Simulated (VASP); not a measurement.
# NdMg3 (Fm-3m) in VASP: single point with PBEsol

Aim: the single point of NdMg3 with PBEsol.

All numbers are computed with VASP 6.6.1; they aren't measurements. Logs are shortened: lines on timing, memory, paths and dates and some standing lists are left out, and cuts for length are marked.

### Step 1. The cell of the first run

It takes space group Fm-3m (No. 225, cubic). Conventional cell: a = 7.356 Å, b = 7.356 Å, c = 7.356 Å, α = 90.00°, β = 90.00°, γ = 90.00°. Nd (site symmetry m-3m) has 14 Mg at 3.19 to 3.68 Å within 4.2 Å. Within 4.2 Å of Mg (site symmetry m-3m) lie 8 Mg at 3.19 Å and 6 Nd at 3.68 Å. Within 4.2 Å of Mg (site symmetry -43m) lie 4 Nd at 3.19 Å and 10 Mg at 3.19 to 3.68 Å.

### Step 2. Single point, PBEsol, collinear spin, ferromagnetic start

POSCAR

```
NdMg3
1.0
    0.0000000000      3.6782020023      3.6782020023
    3.6782020023      0.0000000000      3.6782020023
    3.6782020023      3.6782020023      0.0000000000
Nd Mg
1 3
Direct
    0.0000000000      0.0000000000      0.0000000000
    0.5000000000      0.5000000000      0.5000000000
    0.2500000000      0.2500000000      0.2500000000
    0.7500000000      0.7500000000      0.7500000000
```

INCAR.step1

```
ALGO     = Normal         # electronic algorithm
EDIFF    = 1E-6           # SCF threshold, eV
ENCUT    = 520            # plane-wave cutoff, eV
GGA      = PS             # functional
ISIF     = 2              # what is computed and relaxed
ISMEAR   = 0              # smearing method
ISPIN    = 2              # spin polarisation
LASPH    = T              # aspherical terms in the spheres
LCHARG   = T              # write CHGCAR
LMAXMIX  = 6              # l up to which the mixer works
LREAL    = F              # projectors in reciprocal space
LWAVE    = F              # write WAVECAR
MAGMOM   = 3.73 0 0 0     # initial moments
NBANDS   = 22             # bands
NELM     = 150            # most SCF steps
PREC     = Accurate       # precision mode
SIGMA    = 0.05           # smearing width, eV
```

KPOINTS.step1

```
k-points
0
Gamma
  8 8 8
```

INCAR.step2

```
ALGO     = Normal         # electronic algorithm
EDIFF    = 1E-6           # SCF threshold, eV
ENCUT    = 520            # plane-wave cutoff, eV
GGA      = PS             # functional
ICHARG   = 11             # starting density
ISIF     = 2              # what is computed and relaxed
ISMEAR   = -5             # smearing method
ISPIN    = 2              # spin polarisation
LASPH    = T              # aspherical terms in the spheres
LCHARG   = F              # write CHGCAR
LMAXMIX  = 6              # l up to which the mixer works
LORBIT   = 11             # projections on sites
LREAL    = F              # projectors in reciprocal space
LWAVE    = F              # write WAVECAR
MAGMOM   = 3.73 0 0 0     # initial moments
NEDOS    = 2001           # points of the DOS
NELM     = 150            # most SCF steps
PREC     = Accurate       # precision mode
SIGMA    = 0.05           # smearing width, eV
```

KPOINTS.step2

```
k-points
0
Gamma
  12 12 12
```

Potentials or basis: VASP PAW PBE potentials, release 64 (Nd, Mg).

The run is started by

```sh
$ cat potpaw_PBE.64/Nd/POTCAR potpaw_PBE.64/Mg/POTCAR > POTCAR
$ cp INCAR.step1 INCAR
$ cp KPOINTS.step1 KPOINTS
$ mpirun -np 1 vasp_std > vasp.out
$ cp INCAR.step2 INCAR
$ cp KPOINTS.step2 KPOINTS
$ mpirun -np 1 vasp_std > vasp.out
```

OUTCAR:

```text
EDIFF = 1E-6
   ENCUT = 520
   GGA = PS
   ICHARG = 11
   ISIF = 2
   ISMEAR = -5
   ISPIN = 2
   LASPH = T
   LORBIT = 11
   LREAL = F
   NELM = 150
   PREC = Accurate

 ion  position               nearest neighbor table
   1  0.000  0.000  0.000-   4 3.19   4 3.19   4 3.19   3 3.19   3 3.19   3 3.19   4 3.19   3 3.19

   2  0.500  0.500  0.500-   3 3.19   3 3.19   3 3.19   4 3.19   4 3.19   4 3.19   4 3.19   3 3.19

   3  0.250  0.250  0.250-   1 3.19   1 3.19   1 3.19   2 3.19   2 3.19   2 3.19   2 3.19   1 3.19

   4  0.750  0.750  0.750-   2 3.19   2 3.19   2 3.19   1 3.19   1 3.19   1 3.19   2 3.19   1 3.19

  LATTYP: Found a face centered cubic cell.
 ALAT       =     7.3564040046

  Lattice vectors:

 A1 = (   0.0000000000,   3.6782020023,   3.6782020023)
 A2 = (   3.6782020023,   0.0000000000,   3.6782020023)
 A3 = (   3.6782020023,   3.6782020023,   0.0000000000)

Analysis of symmetry for initial positions (statically):
=====================================================================
 Subroutine PRICEL returns:
 Original cell was already a primitive cell.

 Routine SETGRP: Setting up the symmetry group for a
 face centered cubic supercell.

 Subroutine GETGRP returns: Found 48 space group operations
 (whereof 48 operations were pure point group operations)
 out of a pool of 48 trial point group operations.

The static configuration has the point symmetry O_h .

Analysis of symmetry for dynamics (positions and initial velocities):
=====================================================================
 Subroutine PRICEL returns:
 Original cell was already a primitive cell.

 Routine SETGRP: Setting up the symmetry group for a
 face centered cubic supercell.

 Subroutine GETGRP returns: Found 48 space group operations
 (whereof 48 operations were pure point group operations)
 out of a pool of 48 trial point group operations.

The dynamic configuration has the point symmetry O_h .

Analysis of structural, dynamic, and magnetic symmetry:
=====================================================================
 Subroutine PRICEL returns:
 Original cell was already a primitive cell.

 Routine SETGRP: Setting up the symmetry group for a
 face centered cubic supercell.

 Subroutine GETGRP returns: Found 48 space group operations
 (whereof 48 operations were pure point group operations)
 out of a pool of 48 trial point group operations.

The overall configuration has the point symmetry O_h .

 Subroutine INISYM returns: Found 48 space group operations
 (whereof 48 operations are pure point group operations),
 and found     1 'primitive' translations

----------------------------------------------------------------------------------------

                                     Primitive cell

  volume of cell :      99.5260

  direct lattice vectors                    reciprocal lattice vectors
     0.000000000  3.678202002  3.678202002    -0.135935982  0.135935982  0.135935982
     3.678202002  0.000000000  3.678202002     0.135935982 -0.135935982  0.135935982
     3.678202002  3.678202002  0.000000000     0.135935982  0.135935982 -0.135935982

  length of vectors
     5.201763157  5.201763157  5.201763157     0.235448027  0.235448027  0.235448027

  position of ions in fractional coordinates (direct lattice)
     0.000000000  0.000000000  0.000000000
     0.500000000  0.500000000  0.500000000
     0.250000000  0.250000000  0.250000000
     0.750000000  0.750000000  0.750000000

  ion indices of the primitive-cell ions
   primitive index   ion index
                 1           1
                 2           2
                 3           3
                 4           4

----------------------------------------------------------------------------------------

 KPOINTS: k-points

Automatic generation of k-mesh.
 Grid dimensions read from file:
 generate k-points for:   12   12   12

 Generating k-lattice:

  Cartesian coordinates                     Fractional coordinates (reciprocal lattice)
    -0.011327998  0.011327998  0.011327998     0.083333333  0.000000000  0.000000000
     0.011327998 -0.011327998  0.011327998     0.000000000  0.083333333  0.000000000
     0.011327998  0.011327998 -0.011327998     0.000000000  0.000000000  0.083333333

  Length of vectors
     0.019620669  0.019620669  0.019620669

  Shift w.r.t. Gamma in fractional coordinates (k-lattice)
     0.000000000  0.000000000  0.000000000

 TETIRR: Found    247 inequivalent tetrahedra from    10368

 Subroutine IBZKPT returns following result:
 ===========================================

 Found     72 irreducible k-points:

 Following reciprocal coordinates:
            Coordinates               Weight
  0.000000  0.000000  0.000000      1.000000
  0.083333  0.000000  0.000000      8.000000
  0.166667  0.000000  0.000000      8.000000
  0.250000  0.000000  0.000000      8.000000
  0.333333  0.000000  0.000000      8.000000
  0.416667  0.000000  0.000000      8.000000
[... 16 lines left out ...]
  0.500000  0.166667  0.000000     24.000000
 -0.416667  0.166667  0.000000     24.000000
 [... further k-points ...]
   k-points           NKPTS =     72   k-points in BZ     NKDIM =     72   number of bands    NBANDS=     16
   number of dos      NEDOS =   2001   number of ions     NIONS =      4
   total plane-waves  NPLWV =  64000
   dimension x,y,z NGX =    40 NGY =   40 NGZ =   40
   dimension x,y,z NGXF=    80 NGYF=   80 NGZF=   80
   ions per type =               1   3
   NGX,Y,Z   is equivalent  to a cutoff of  12.78, 12.78, 12.78 a.u.
   NGXF,Y,Z  is equivalent  to a cutoff of  25.57, 25.57, 25.57 a.u.
 SYSTEM =  unknown system
   PREC   = accura    normal or accurate (medium, high low for compatibility)
   ISTART =      0    job   : 0-new  1-cont  2-samecut
   ICHARG =     11    charge: 1-file 2-atom 10-const
   ISPIN  =      2    spin polarized calculation?
   LNONCOLLINEAR =      F non collinear calculations
   LSORBIT =      F    spin-orbit coupling
   LASPH  =      T    aspherical Exc in radial PAW
   ENCUT  =  520.0 eV  38.22 Ry    6.18 a.u.   9.67  9.67  9.67*2*pi/ulx,y,z
   NELM   =    150;   NELMIN=  2; NELMDL=  0     # of ELM steps
   EDIFF  = 0.1E-05   stopping-criterion for ELM
   LREAL  =      F    real-space projection
   EDIFFG = 0.1E-04   stopping-criterion for IOM
   NSW    =      0    number of steps for IOM
   IBRION =     -1    ionic relax: 0-MD 1-quasi-New 2-CG
   NFREE  =      0    steps in history (QN), initial steepest desc. (CG)
   ISIF   =      2    stress and relaxation
   ISYM   =      2    0-nonsym 1-usesym 2-fastsym
   POTIM  = 0.5000    time-step for ionic-motion
   TEBEG  =    0.0;   TEEND  =   0.0 temperature during run
   PSTRESS=    0.0 pullay stress
   NELECT =      20.0000    total number of electrons
   NUPDOWN=      -1.0000    fix difference up-down
   EMIN   =  10.00;   EMAX   =-10.00  energy-range for DOS
   EFERMI =   0.00;   METHOD = LEGACY
   ISMEAR =    -5;   SIGMA  =   0.05  broadening in eV -4-tet -1-fermi 0-gaus
   EFERMI_NEDOS =   21; number of points for ismear=-14 and -15
   IALGO  =     38    algorithm
   IMIX   =      4    mixing-type and parameters
     AMIX     =   0.40;   BMIX     =  1.00
     AMIX_MAG =   1.60;   BMIX_MAG =  1.00
  volume/ion in A,a.u.               =      24.88       167.91
  Fermi-wavevector in a.u.,A,eV,Ry     =   0.958898  1.812055 12.510368  0.919486
  Thomas-Fermi vector in A             =   2.088047
   LORBIT       =     11    0 simple, 1 ext, 2 COOP (PROOUT), +10 PAW based schemes
   GGA     = PS    functional components
   LHFCALC =     F    Hartree Fock is set to
   AEXX    =    0.0000 exact exchange contribution
   IVDW    =     0    specifies the selected vdW correction
   LEPSILON=     F    determine dielectric tensor
   LRPA    =     F    only Hartree local field effects (RPA)
 spin polarized calculation
 Fermi weights with tetrahedron method with Bloechl corrections
  energy-cutoff  :      520.00
  volume of cell :       99.53
 maximum number of plane-waves:      2733

 number of electron      20.0000008 magnetization       3.6241152

 Free energy of the ion-electron system (eV)
  ---------------------------------------------------
  ext. energy  EPLUGINS =         0.00000000
  ---------------------------------------------------
  free energy    TOTEN  =       -12.27452838 eV

  energy without entropy =      -12.27452838  energy(sigma->0) =      -12.27452838

 E-fermi :   3.1446     XC(G=0):  -9.1579

 val. band max:        3.2429041822   @ k =  -0.1667   0.1667   0.0000
 cond. band min:       3.1312446633   @ k =   0.5000   0.2500   0.0000
 fundamental gap:     -0.1116595189
 Fermi energy:         3.1445830614

 spin component 1

 k-point     1 :       0.0000    0.0000    0.0000
  band No.  band energies     occupation
      1     -34.0170      1.00000
      2     -15.2923      1.00000
      3     -15.2923      1.00000
      4     -15.2923      1.00000
      5      -2.7683      1.00000
      6       2.5386      1.00000
[... 8 lines left out ...]
     15       3.6880      0.00000
     16       4.1744      0.00000
[... 419 lines left out ...]
 k-point    24 :      -0.4167    0.1667    0.0000
  band No.  band energies     occupation
      1     -34.0156      1.00000
      2     -15.3370      1.00000
      3     -15.3080      1.00000
      4     -15.3009      1.00000
      5      -0.5875      1.00000
      6      -0.1756      1.00000
[... 8 lines left out ...]
     15       3.7077      0.00000
     16       4.0035      0.00000

 [... further k-points ...]

 spin component 2

 k-point     1 :       0.0000    0.0000    0.0000
  band No.  band energies     occupation
      1     -32.4633      1.00000
      2     -14.1318      1.00000
      3     -14.1318      1.00000
      4     -14.1318      1.00000
      5      -2.6558      1.00000
      6       2.7889      1.00000
[... 8 lines left out ...]
     15       5.2653      0.00000
     16       5.2653      0.00000
[... 419 lines left out ...]
 k-point    24 :      -0.4167    0.1667    0.0000
  band No.  band energies     occupation
      1     -32.4616      1.00000
      2     -14.1881      1.00000
      3     -14.1513      1.00000
      4     -14.1424      1.00000
      5      -0.4563      1.00000
      6      -0.0508      1.00000
[... 8 lines left out ...]
     15       5.5085      0.00000
     16       5.7578      0.00000

 [... further k-points ...]

------------------------ aborting loop because EDIFF is reached ----------------------------------------

  FORCE on cell =-STRESS in cart. coord.  units (eV):
  Direction    XX          YY          ZZ          XY          YZ          ZX
  --------------------------------------------------------------------------------------
  -------------------------------------------------------------------------------------
  Total        2.8356894      2.8356894      2.8356894     -0.0000000     -0.0000000     -0.0000000
  in kB       45.6491306     45.6491306     45.6491306     -0.0000000     -0.0000000     -0.0000000
  external PRESSURE =      45.6491306 kB  Pullay stress =       0.0000000 kB

 VOLUME and BASIS-vectors are now :
 -----------------------------------------------------------------------------
  energy-cutoff  :      520.00
  volume of cell :       99.53
      direct lattice vectors                 reciprocal lattice vectors
     0.000000000  3.678202002  3.678202002    -0.135935982  0.135935982  0.135935982
     3.678202002  0.000000000  3.678202002     0.135935982 -0.135935982  0.135935982
     3.678202002  3.678202002  0.000000000     0.135935982  0.135935982 -0.135935982

 POSITION                                       TOTAL-FORCE (eV/Angst)
 -----------------------------------------------------------------------------------
      0.00000      0.00000      0.00000         0.000000      0.000000      0.000000
      3.67820      3.67820      3.67820         0.000000      0.000000      0.000000
      1.83910      1.83910      1.83910         0.000000      0.000000     -0.000000
      5.51730      5.51730      5.51730        -0.000000     -0.000000      0.000000
 -----------------------------------------------------------------------------------
    total drift:                               -0.000000      0.000000     -0.000000

  FREE ENERGIE OF THE ION-ELECTRON SYSTEM (eV)
  ---------------------------------------------------
  free  energy   TOTEN  =       -12.2745283834 eV

  energy  without entropy=      -12.2745283834  energy(sigma->0) =      -12.27452838

 total charge

# of ion       s       p       d       f       tot
--------------------------------------------------
    1        1.982   5.385   0.557   3.322  11.246
    2        0.195   0.136   0.009   0.000   0.340
    3        0.237   0.131   0.010   0.000   0.378
    4        0.237   0.131   0.010   0.000   0.378
--------------------------------------------------
tot          2.650   5.784   0.585   3.322  12.342

 magnetization (x)

# of ion       s       p       d       f       tot
--------------------------------------------------
    1       -0.009  -0.118   0.071   3.286   3.230
    2       -0.003  -0.001   0.001   0.000  -0.003
    3        0.000   0.007   0.001   0.000   0.008
    4        0.000   0.007   0.001   0.000   0.008
--------------------------------------------------
tot         -0.011  -0.104   0.073   3.286   3.244
```

It took 3.1 min on 1 thread of Intel Xeon 6975P-C (Granite Rapids), shared host; peak memory 0.42 GiB.

What came out:

| Quantity | Value |
| --- | --- |
| Net moment | 3.62 μB per cell |
| Site moments | Nd +3.23; Mg -0.00, +0.01 (each value once) μB |
| Valence electrons inside the program's atomic spheres | Nd 11.25; Mg 0.34, 0.38 (each value once) |

Caveat: the magnetic or orbital state may not be the lowest; the PAW data sets were made with another functional, which shifts forces and pressure a little; spin-orbit coupling is left out, which moves the levels of the heavy elements; semilocal functionals describe open f shells poorly, which spoils levels, moments and volumes. The state reached can hang on the start; a lower one may exist.
